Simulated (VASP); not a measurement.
Method: LDA (Ceperley-Alder, Perdew-Zunger) with spin-orbit coupling, VASP's LDA PAW potentials (set 64) (plane waves; VASP 6.6.1).

A VASP calculation is set up with these files.

POSCAR:
```
TaC
1
    0.0000000000     2.2106966689     2.2106966689
    2.2106966689     0.0000000000     2.2106966689
    2.2106966689     2.2106966689     0.0000000000
Ta C
1 1
Direct
  0.0000000000   0.0000000000   0.0000000000
  0.5000000000   0.5000000000   0.5000000000
```

KPOINTS_OPT:
```
k-points along high-symmetry lines
8
Line-mode
Reciprocal
  0.000000   0.000000   0.000000 ! GAMMA
  0.500000   0.000000   0.500000 ! X

  0.500000   0.000000   0.500000 ! X
  0.625000   0.250000   0.625000 ! U

  0.375000   0.375000   0.750000 ! K
  0.000000   0.000000   0.000000 ! GAMMA

  0.000000   0.000000   0.000000 ! GAMMA
  0.500000   0.500000   0.500000 ! L

  0.500000   0.500000   0.500000 ! L
  0.500000   0.250000   0.750000 ! W

  0.500000   0.250000   0.750000 ! W
  0.500000   0.000000   0.500000 ! X
```

### KPOINTS
```
Automatic mesh
0
Gamma
13 13 13
0 0 0
```

**INCAR**
```
# general
SYSTEM     = TaC
PREC       = Accurate
ENCUT      = 520   # plane-wave cut-off (eV)
LREAL      = .FALSE.   # projection in real space or not
LASPH      = .TRUE.

# electronic loop
EDIFF      = 1E-6   # SCF stop (eV)
NELM       = 100
ALGO       = Normal   # blocked Davidson
LMAXMIX    = 6   # l cut-off of mixed one-centre charges

# smearing
ISMEAR     = 0   # Gaussian
SIGMA      = 0.05   # width (eV)

# functional
GGA_COMPAT = .FALSE.

# spin
MAGMOM     = 6*0
LSORBIT    = .TRUE.

# output
LWAVE      = .FALSE.
LCHARG     = .FALSE.
```

POTCAR, in this order: Ta_pv C (LDA.64 set). Program: vasp_ncl.

The run wrote:

File OSZICAR:
```
       N       E                     dE             d eps       ncg     rms          rms(c)
DAV:   1     0.111944603759E+03    0.11194E+03   -0.80718E+03  3696   0.141E+03
DAV:   2    -0.229536458283E+02   -0.13490E+03   -0.12959E+03  4338   0.397E+02
DAV:   3    -0.283878635228E+02   -0.54342E+01   -0.53242E+01  4830   0.719E+01
DAV:   4    -0.284645123977E+02   -0.76649E-01   -0.76437E-01  4406   0.831E+00
DAV:   5    -0.284659503087E+02   -0.14379E-02   -0.14376E-02  4666   0.943E-01    0.261E+01
DAV:   6    -0.250603704272E+02    0.34056E+01   -0.16116E+01  4050   0.325E+01    0.100E+01
DAV:   7    -0.249956849402E+02    0.64685E-01   -0.47199E-01  4184   0.618E+00    0.593E+00
DAV:   8    -0.249630532610E+02    0.32632E-01   -0.76413E-02  3990   0.235E+00    0.411E-01
DAV:   9    -0.249612589888E+02    0.17943E-02   -0.60207E-03  4414   0.531E-01    0.203E-01
DAV:  10    -0.249612202190E+02    0.38770E-04   -0.52992E-04  4264   0.202E-01    0.841E-02
DAV:  11    -0.249611620837E+02    0.58135E-04   -0.32179E-04  4320   0.196E-01    0.160E-02
DAV:  12    -0.249611588176E+02    0.32661E-05   -0.18697E-05  4182   0.487E-02    0.106E-02
DAV:  13    -0.249611589869E+02   -0.16930E-06   -0.66805E-07  2576   0.100E-02
   1 F= -.24961159E+02 E0= -.24960794E+02  d E =-.729816E-03  mag=    -0.0000     0.0000     0.0000
       N       E                     dE             ncg
```

### OUTCAR
```
------------------------ aborting loop because EDIFF is reached ----------------------------------------
  FORCE on cell =-STRESS in cart. coord.  units (eV):
  Direction    XX          YY          ZZ          XY          YZ          ZX
  --------------------------------------------------------------------------------------
  Total        0.0476359      0.0476359      0.0476359      0.0000000      0.0000000      0.0000000
  in kB        3.5320521      3.5320521      3.5320521      0.0000000      0.0000000      0.0000000
  external PRESSURE =       3.5320521 kB  Pullay stress =       0.0000000 kB
  volume of cell :       21.61
      direct lattice vectors                 reciprocal lattice vectors
     0.000000000  2.210696669  2.210696669    -0.226173046  0.226173046  0.226173046
     2.210696669  0.000000000  2.210696669     0.226173046 -0.226173046  0.226173046
     2.210696669  2.210696669  0.000000000     0.226173046  0.226173046 -0.226173046
  FREE ENERGIE OF THE ION-ELECTRON SYSTEM (eV)
  ---------------------------------------------------
  free  energy   TOTEN  =       -24.9611589869 eV

  energy  without entropy=      -24.9604291712  energy(sigma->0) =      -24.96079408

 Ion:    1  E_soc:     -1.3182851

 Ion:    2  E_soc:     -0.0002356
```
(Selected blocks of OUTCAR.)

**OUTCAR**
```
 val. band max:        8.4855721425   @ k =   0.3846   0.1538   0.0769

 cond. band min:       8.5592204860   @ k =  -0.2308   0.0769   0.0000


 Fermi energy:         8.4993323412

 k-point     1 :       0.0000    0.0000    0.0000
  band No.  band energies     occupation
      1     -31.6536      1.00000
      2     -31.6536      1.00000
      3     -23.7466      1.00000
      4     -23.7466      1.00000
      5     -23.7466      1.00000
      6     -23.7466      1.00000
      7      -6.2406      1.00000
      8      -6.2406      1.00000
      9       6.9664      1.00000
     10       6.9664      1.00000
     11       6.9664      1.00000
     12       6.9664      1.00000
     13       7.3374      1.00000
     14       7.3374      1.00000
     15       7.9454      1.00000
     16       7.9454      1.00000
     17       8.1756      1.00000
     18       8.1756      1.00000
     19       8.1756      1.00000
     20       8.1756      1.00000
     21       9.2162      0.00000
     22       9.2162      0.00000

 k-point     2 :       0.0769    0.0000    0.0000
  band No.  band energies     occupation
      1     -31.6648      1.00000
      2     -31.6648      1.00000
      3     -23.7917      1.00000
      4     -23.7917      1.00000
      5     -23.7526      1.00000
      6     -23.7526      1.00000
      7      -6.0632      1.00000
      8      -6.0632      1.00000
      9       6.2948      1.00000
     10       6.2948      1.00000
     11       6.5909      1.00000
     12       6.5909      1.00000
     13       6.8208      1.00000
     14       6.8208      1.00000
     15       7.5779      1.00000
     16       7.5779      1.00000
     17       7.7163      1.00000
     18       7.7163      1.00000
     19       8.5758      0.01527
     20       8.5758      0.01527
     21      10.3759      0.00000
     22      10.3909      0.00000

 k-point     3 :       0.1538    0.0000    0.0000
  band No.  band energies     occupation
      1     -31.6957      1.00000
...
```

The compound is TaC in the rock salt structure. It was relaxed first.
